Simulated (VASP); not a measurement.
Take Na2S (antifluorite), against free atoms with fixed spin and no zero-point term, in VASP with PAW potentials, and its cohesive energy.

One run gives 2.81 eV/atom. Which level is it?
(A) PBE
(B) revPBE
(C) PBE-D3(BJ)
(D) PBEsol

A, PBE.  The others give 2.64 (revPBE), 3.05 (PBE-D3(BJ)), 2.96 (PBEsol).

Only levels that ran to the end are used. Left out are those held back, those with too coarse a band path, GW runs whose mesh misses a band edge, hybrids' fits of cells that aren't cubic and levels without matching references; a question may draw on a part of the rest.
